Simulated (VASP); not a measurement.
# LaP (Pm-3m) in VASP: a series of runs

LaP is run at these levels: r2SCAN; tasks: single point, relaxation of cell and atoms.

Everything below comes from runs of VASP 6.6.1. Logs are shortened: lines on timing, memory, paths and dates and some standing lists are left out, and cuts for length are marked.

## (1) The cell of the first run

The structure is cubic, space group Pm-3m (No. 221). Conventional cell: a = 3.435 Å, b = 3.435 Å, c = 3.435 Å, α = 90.00°, β = 90.00°, γ = 90.00°. La (site symmetry m-3m) has 8 P at 2.97 Å and 6 La at 3.43 Å within 3.9 Å. Within 3.9 Å of P (site symmetry m-3m) lie 8 La at 2.97 Å and 6 P at 3.43 Å.

## (2) Single point, r2SCAN

POSCAR

```
LaP
1.0
    3.4347979770      0.0000000000      0.0000000000
    0.0000000000      3.4347979770      0.0000000000
    0.0000000000      0.0000000000      3.4347979770
La P
1 1
Direct
    0.0000000000      0.0000000000      0.0000000000
    0.5000000000      0.5000000000      0.5000000000
```

INCAR.step1

```
PREC = Accurate
ENCUT = 520
ISMEAR = 0
SIGMA = 0.1
LREAL = F
LASPH = T
NELM = 100
NBANDS = 15
GGA = PE
ALGO = Normal
EDIFF = 1E-4
LWAVE = T
LCHARG = F
```

INCAR.step2

```
PREC = Accurate
ENCUT = 520
EDIFF = 1E-7
ISMEAR = 0
SIGMA = 0.1
LREAL = F
LASPH = T
NELM = 100
ALGO = Normal
ISIF = 2
LWAVE = F
LCHARG = F
METAGGA = R2SCAN
LMIXTAU = T
NBANDS = 15
ISTART = 1
```

KPOINTS

```
Automatic mesh
0
Gamma
  12 12 12
```

Potentials or basis: VASP PAW PBE potentials, release 64 (La, P).

Started as:

```bash
> cat potpaw_PBE.64/La/POTCAR potpaw_PBE.64/P/POTCAR > POTCAR
> cp INCAR.step1 INCAR
> mpirun -np 1 vasp_std > vasp.out
> cp INCAR.step2 INCAR
> mpirun -np 1 vasp_std > vasp.out
```

OUTCAR:

```text
PREC = Accurate
   ENCUT = 520
   EDIFF = 1E-7
   ISMEAR = 0
   LREAL = F
   LASPH = T
   NELM = 100
   ISIF = 2
   METAGGA = R2SCAN
   ISTART = 1

 ion  position               nearest neighbor table
   1  0.000  0.000  0.000-   2 2.97   2 2.97   2 2.97   2 2.97   2 2.97   2 2.97   2 2.97   2 2.97

   2  0.500  0.500  0.500-   1 2.97   1 2.97   1 2.97   1 2.97   1 2.97   1 2.97   1 2.97   1 2.97

  LATTYP: Found a simple cubic cell.
 ALAT       =     3.4347979770

  Lattice vectors:

 A1 = (   3.4347979770,   0.0000000000,   0.0000000000)
 A2 = (   0.0000000000,   3.4347979770,   0.0000000000)
 A3 = (   0.0000000000,   0.0000000000,   3.4347979770)

Analysis of symmetry for initial positions (statically):
=====================================================================
 Subroutine PRICEL returns:
 Original cell was already a primitive cell.

 Routine SETGRP: Setting up the symmetry group for a
 simple cubic supercell.

 Subroutine GETGRP returns: Found 48 space group operations
 (whereof 48 operations were pure point group operations)
 out of a pool of 48 trial point group operations.

The static configuration has the point symmetry O_h .

Analysis of symmetry for dynamics (positions and initial velocities):
=====================================================================
 Subroutine PRICEL returns:
 Original cell was already a primitive cell.

 Routine SETGRP: Setting up the symmetry group for a
 simple cubic supercell.

 Subroutine GETGRP returns: Found 48 space group operations
 (whereof 48 operations were pure point group operations)
 out of a pool of 48 trial point group operations.

The dynamic configuration has the point symmetry O_h .

 Subroutine INISYM returns: Found 48 space group operations
 (whereof 48 operations are pure point group operations),
 and found     1 'primitive' translations

----------------------------------------------------------------------------------------

                                     Primitive cell

  volume of cell :      40.5232

  direct lattice vectors                    reciprocal lattice vectors
     3.434797977  0.000000000  0.000000000     0.291137938  0.000000000  0.000000000
     0.000000000  3.434797977  0.000000000     0.000000000  0.291137938  0.000000000
     0.000000000  0.000000000  3.434797977     0.000000000  0.000000000  0.291137938

  length of vectors
     3.434797977  3.434797977  3.434797977     0.291137938  0.291137938  0.291137938

  position of ions in fractional coordinates (direct lattice)
     0.000000000  0.000000000  0.000000000
     0.500000000  0.500000000  0.500000000

  ion indices of the primitive-cell ions
   primitive index   ion index
                 1           1
                 2           2

----------------------------------------------------------------------------------------

 KPOINTS: Automatic mesh

Automatic generation of k-mesh.
 Grid dimensions read from file:
 generate k-points for:   12   12   12

 Generating k-lattice:

  Cartesian coordinates                     Fractional coordinates (reciprocal lattice)
     0.024261495  0.000000000  0.000000000     0.083333333  0.000000000  0.000000000
     0.000000000  0.024261495  0.000000000     0.000000000  0.083333333  0.000000000
     0.000000000  0.000000000  0.024261495     0.000000000  0.000000000  0.083333333

  Length of vectors
     0.024261495  0.024261495  0.024261495

  Shift w.r.t. Gamma in fractional coordinates (k-lattice)
     0.000000000  0.000000000  0.000000000

 Subroutine IBZKPT returns following result:
 ===========================================

 Found     84 irreducible k-points:

 Following reciprocal coordinates:
            Coordinates               Weight
  0.000000  0.000000  0.000000      1.000000
  0.083333  0.000000  0.000000      6.000000
  0.166667  0.000000  0.000000      6.000000
  0.250000  0.000000  0.000000      6.000000
  0.333333  0.000000  0.000000      6.000000
  0.416667  0.000000  0.000000      6.000000
[... 16 lines left out ...]
  0.333333  0.333333  0.000000     12.000000
  0.416667  0.333333  0.000000     24.000000
 [... further k-points ...]
   k-points           NKPTS =     84   k-points in BZ     NKDIM =     84   number of bands    NBANDS=     15
   number of dos      NEDOS =    301   number of ions     NIONS =      2
   total plane-waves  NPLWV =  21952
   dimension x,y,z NGX =    28 NGY =   28 NGZ =   28
   dimension x,y,z NGXF=    56 NGYF=   56 NGZF=   56
   ions per type =               1   1
   NGX,Y,Z   is equivalent  to a cutoff of  13.55, 13.55, 13.55 a.u.
   NGXF,Y,Z  is equivalent  to a cutoff of  27.10, 27.10, 27.10 a.u.
 SYSTEM =  unknown system
   PREC   = accura    normal or accurate (medium, high low for compatibility)
   ISTART =      1    job   : 0-new  1-cont  2-samecut
   ICHARG =      0    charge: 1-file 2-atom 10-const
   ISPIN  =      1    spin polarized calculation?
   LNONCOLLINEAR =      F non collinear calculations
   LSORBIT =      F    spin-orbit coupling
   LASPH  =      T    aspherical Exc in radial PAW
   ENCUT  =  520.0 eV  38.22 Ry    6.18 a.u.   6.39  6.39  6.39*2*pi/ulx,y,z
   NELM   =    100;   NELMIN=  2; NELMDL=  0     # of ELM steps
   EDIFF  = 0.1E-06   stopping-criterion for ELM
   LREAL  =      F    real-space projection
   EDIFFG = 0.1E-05   stopping-criterion for IOM
   NSW    =      0    number of steps for IOM
   IBRION =     -1    ionic relax: 0-MD 1-quasi-New 2-CG
   NFREE  =      0    steps in history (QN), initial steepest desc. (CG)
   ISIF   =      2    stress and relaxation
   ISYM   =      2    0-nonsym 1-usesym 2-fastsym
   POTIM  = 0.5000    time-step for ionic-motion
   TEBEG  =    0.0;   TEEND  =   0.0 temperature during run
   PSTRESS=    0.0 pullay stress
   NELECT =      16.0000    total number of electrons
   NUPDOWN=      -1.0000    fix difference up-down
   EMIN   =  10.00;   EMAX   =-10.00  energy-range for DOS
   EFERMI =   0.00;   METHOD = LEGACY
   ISMEAR =     0;   SIGMA  =   0.10  broadening in eV -4-tet -1-fermi 0-gaus
   EFERMI_NEDOS =   21; number of points for ismear=-14 and -15
   IALGO  =     38    algorithm
   IMIX   =      4    mixing-type and parameters
     AMIX     =   0.40;   BMIX     =  1.00
     AMIX_MAG =   1.60;   BMIX_MAG =  1.00
  volume/ion in A,a.u.               =      20.26       136.73
  Fermi-wavevector in a.u.,A,eV,Ry     =   1.201011  2.269582 19.625414  1.442427
  Thomas-Fermi vector in A             =   2.336831
   LORBIT       =      0    0 simple, 1 ext, 2 COOP (PROOUT), +10 PAW based schemes
   METAGGA = R2SCAN    functional components
   LHFCALC =     F    Hartree Fock is set to
   AEXX    =    0.0000 exact exchange contribution
   IVDW    =     0    specifies the selected vdW correction
   LEPSILON=     F    determine dielectric tensor
   LRPA    =     F    only Hartree local field effects (RPA)
 non-spin polarized calculation
 Gauss-broadening in eV      SIGMA  =   0.10
  energy-cutoff  :      520.00
  volume of cell :       40.52
 maximum number of plane-waves:      1108
 NGX is ok and might be reduce to    28
   NGX = 13   NGY = 13   NGZ = 13

 number of electron      16.0000002 magnetization

 Free energy of the ion-electron system (eV)
  ---------------------------------------------------
  ext. energy  EPLUGINS =         0.00000000
  ---------------------------------------------------
  free energy    TOTEN  =       -41.10892868 eV

  energy without entropy =      -41.10554355  energy(sigma->0) =      -41.10723611

 E-fermi :  10.5526     XC(G=0): -11.7960

 val. band max:       10.5462469775   @ k =   0.0833   0.0833   0.0000
 cond. band min:      10.5578822661   @ k =   0.4167   0.4167   0.0000
 fundamental gap:      0.0116352885
 Fermi energy:        10.5526301803

 k-point     1 :       0.0000    0.0000    0.0000
  band No.  band energies     occupation
      1     -22.8393      2.00000
      2      -5.5138      2.00000
      3      -5.5138      2.00000
      4      -5.5138      2.00000
      5      -0.5553      2.00000
      6       9.4834      2.00000
      7       9.4834      2.00000
      8      10.9624      0.00000
      9      10.9624      0.00000
     10      10.9624      0.00000
     11      13.8162      0.00000
     12      13.8162      0.00000
     13      13.8162      0.00000
     14      14.2385      0.00000
     15      15.0338      0.00000

 k-point     2 :       0.0833    0.0000    0.0000
  band No.  band energies     occupation
      1     -22.8260      2.00000
      2      -5.6940      2.00000
      3      -5.4990      2.00000
      4      -5.4990      2.00000
      5      -0.3831      2.00000
      6       9.3926      2.00000
      7       9.5474      2.00000
      8      10.8478      0.00003
      9      10.8478      0.00003
     10      10.9806      0.00000
     11      13.7751      0.00000
     12      13.8035      0.00000
     13      13.8035      0.00000
     14      14.2114      0.00000
     15      14.8472      0.00000

 k-point     3 :       0.1667    0.0000    0.0000
  band No.  band energies     occupation
      1     -22.7893      2.00000
      2      -6.1378      2.00000
      3      -5.4581      2.00000
      4      -5.4581      2.00000
      5       0.0561      2.00000
      6       8.8459      2.00000
      7       9.7355      2.00000
      8      10.5361      1.18486
      9      10.5361      1.18486
     10      11.4195      0.00000
     11      13.6474      0.00000
     12      13.7758      0.00000
     13      13.7758      0.00000
     14      14.1446      0.00000
     15      14.6076      0.00000
[... 343 lines left out ...]
 k-point    23 :       0.3333    0.3333    0.0000
  band No.  band energies     occupation
      1     -22.5429      2.00000
      2      -6.8197      2.00000
      3      -6.6185      2.00000
      4      -5.1962      2.00000
      5       0.9840      2.00000
      6       7.4448      2.00000
      7       8.9245      2.00000
      8      10.1826      2.00000
      9      11.8996      0.00000
     10      13.3420      0.00000
     11      13.3756      0.00000
     12      13.4536      0.00000
     13      13.8096      0.00000
     14      14.1275      0.00000
     15      14.1749      0.00000

 k-point    24 :       0.4167    0.3333    0.0000
  band No.  band energies     occupation
      1     -22.5067      2.00000
      2      -7.0126      2.00000
      3      -6.6004      2.00000
      4      -5.1592      2.00000
      5       0.8356      2.00000
      6       7.6913      2.00000
      7       8.7786      2.00000
      8      10.2740      1.99992
      9      11.7586      0.00000
     10      13.3555      0.00000
     11      13.4732      0.00000
     12      13.6704      0.00000
     13      13.6794      0.00000
     14      14.0978      0.00000
     15      14.2662      0.00000

 [... further k-points ...]

------------------------ aborting loop because EDIFF is reached ----------------------------------------

  FORCE on cell =-STRESS in cart. coord.  units (eV):
  Direction    XX          YY          ZZ          XY          YZ          ZX
  --------------------------------------------------------------------------------------
  -------------------------------------------------------------------------------------
  Total        4.9843353      4.9843353      4.9843353      0.0000000      0.0000000      0.0000000
  in kB      197.0671489    197.0671489    197.0671489      0.0000000      0.0000000      0.0000000
  external PRESSURE =     197.0671489 kB  Pullay stress =       0.0000000 kB

 VOLUME and BASIS-vectors are now :
 -----------------------------------------------------------------------------
  energy-cutoff  :      520.00
  volume of cell :       40.52
      direct lattice vectors                 reciprocal lattice vectors
     3.434797977  0.000000000  0.000000000     0.291137938  0.000000000  0.000000000
     0.000000000  3.434797977  0.000000000     0.000000000  0.291137938  0.000000000
     0.000000000  0.000000000  3.434797977     0.000000000  0.000000000  0.291137938

 POSITION                                       TOTAL-FORCE (eV/Angst)
 -----------------------------------------------------------------------------------
      0.00000      0.00000      0.00000         0.000000      0.000000      0.000000
      1.71740      1.71740      1.71740         0.000000      0.000000      0.000000
 -----------------------------------------------------------------------------------
    total drift:                                0.000000     -0.000000      0.000000

  FREE ENERGIE OF THE ION-ELECTRON SYSTEM (eV)
  ---------------------------------------------------
  free  energy   TOTEN  =       -41.1089286825 eV

  energy  without entropy=      -41.1055435466  energy(sigma->0) =      -41.10723611
```

Run time: 2 min. Hardware: 1 thread of AMD EPYC 9R45 (Zen 5), shared host; peak memory 0.19 GiB.

What came out:

```
Free energy            : -41.1089 eV
Pressure               : 19.7 GPa
Band gap on the k mesh : zero (bands 8 and 9 overlap by 0.84 eV)
```

Levels at points of the mesh, in eV from the Fermi level:
```
           k point  band 4  band 5  band 6  band 7  band 8  band 9  band 10  band 11  band 12  band 13
(0.00, 0.00, 0.00)  -16.07  -11.11   -1.07   -1.07    0.41    0.41     0.41     3.26     3.26     3.26
(0.50, 0.00, 0.00)  -15.84   -8.61   -4.61   -1.20   -1.20    0.42     2.03     3.09     3.22     3.22
(0.50, 0.50, 0.00)  -15.65  -10.19   -1.85   -1.85    0.30    0.45     2.59     2.59     3.24     3.24
(0.50, 0.50, 0.50)  -17.12   -8.56   -5.02   -5.02   -5.02    3.35     3.35     3.35     3.79     3.79
```

Caveat: the cell stands under pressure; the PAW data sets were made with another functional, which shifts forces and pressure a little; spin-orbit coupling is left out, which moves the levels of the heavy elements.

## (3) Relaxation of cell and atoms, r2SCAN, target pressure 20 GPa, at which the enthalpy is minimised

This run uses another cell than the first one, of 24.06 Å³/atom.

POSCAR

```
LaP
1.0
    3.6371784700      0.0000000000      0.0000000000
    0.0000000000      3.6371784700      0.0000000000
    0.0000000000      0.0000000000      3.6371784700
La P
1 1
Direct
    0.0000000000      0.0000000000      0.0000000000
    0.5000000000      0.5000000000      0.5000000000
```

INCAR.step1

```
SYSTEM = LaP
ALGO = Normal
EDIFF = 1E-4
ENCUT = 600
GGA = PE
ISMEAR = 0
LASPH = .TRUE.
LCHARG = .FALSE.
LREAL = .FALSE.
LWAVE = .TRUE.
NELM = 100
PREC = Accurate
SIGMA = 0.1
```

INCAR.step2

```
SYSTEM = LaP
ALGO = Normal
EDIFF = 1E-7
EDIFFG = -0.002
ENCUT = 600
IBRION = 2
ISIF = 3
ISMEAR = 0
ISTART = 1
LASPH = .TRUE.
LCHARG = .FALSE.
LMIXTAU = .TRUE.
LREAL = .FALSE.
LWAVE = .FALSE.
METAGGA = R2SCAN
NELM = 100
NSW = 100
PREC = Accurate
PSTRESS = 200.0
SIGMA = 0.1
```

KPOINTS

```
k-points
0
G
  12 12 12
  0 0 0
```

Potentials or basis: VASP PAW PBE potentials, release 64 (La, P).

Started as:

```bash
> cat potpaw_PBE.64/La/POTCAR potpaw_PBE.64/P/POTCAR > POTCAR
> cp INCAR.step1 INCAR
> mpirun -np 1 vasp_std > vasp.out
> cp INCAR.step2 INCAR
> mpirun -np 1 vasp_std > vasp.out
```

Run time: 11 min. Hardware: 1 thread of AMD EPYC 9R45 (Zen 5), shared host; peak memory 0.23 GiB.

It converged, with:

| Quantity | Value |
| --- | --- |
| Free energy | -41.1021 eV |
| Relaxed volume | 20.23 Å³/atom |
| Relaxed cell | a = 3.433 Å, b = 3.433 Å, c = 3.433 Å, α = 90.00°, β = 90.00°, γ = 90.00° |
| Space group after relaxing (to 0.1 Å) | Pm-3m (No. 221) |
| Energy change on relaxing (the run minimises the enthalpy) | +216.9 meV/atom |
| Ionic steps | 8 |
| Pressure after relaxing | 20.0 GPa |
| Band gap on the k mesh | zero (bands 8 and 9 overlap by 0.84 eV) |

The path:
```tsv
step	energy change (eV)	largest force (eV/Å)	pressure (GPa)	volume (Å³)
1	0.0000	0.0000	0.65	48.12
2	3.2547	0.0000	82.17	30.59
3	0.3627	0.0000	17.86	41.06
4	0.4219	0.0000	19.67	40.55
5	0.4396	0.0000	20.17	40.41
6	0.4256	0.0000	19.74	40.52
7	0.4349	0.0000	20.03	40.45
8	0.4338	0.0000	19.99	40.45
```

Final structure:
```xyz
2
Lattice="3.4328 0.0000 0.0000 0.0000 3.4328 0.0000 0.0000 0.0000 3.4328" Properties=species:S:1:pos:R:3 pbc="T T T"
La    0.0000    0.0000    0.0000
P     1.7164    1.7164    1.7164
```

Levels at points of the mesh, in eV from the Fermi level:
| k point | band 4 | band 5 | band 6 | band 7 | band 8 | band 9 | band 10 | band 11 | band 12 |
| --- | --- | --- | --- | --- | --- | --- | --- | --- | --- |
| (0.00, 0.00, 0.00) | -16.06 | -11.11 | -1.07 | -1.07 | 0.41 | 0.41 | 0.41 | 3.27 | 3.27 |
| (0.50, 0.00, 0.00) | -15.83 | -8.60 | -4.62 | -1.21 | -1.21 | 0.42 | 2.03 | 3.09 | 3.22 |
| (0.50, 0.50, 0.00) | -15.64 | -10.20 | -1.85 | -1.85 | 0.30 | 0.45 | 2.59 | 2.59 | 3.25 |
| (0.50, 0.50, 0.50) | -17.12 | -8.56 | -5.03 | -5.03 | -5.03 | 3.36 | 3.36 | 3.36 | 3.80 |

Caveat: the cell is relaxed towards a set pressure, so the run minimises the enthalpy, not the energy; the volume moved by over 15 % at a fixed basis, so the end points are rough; the PAW data sets were made with another functional, which shifts forces and pressure a little; spin-orbit coupling is left out, which moves the levels of the heavy elements.
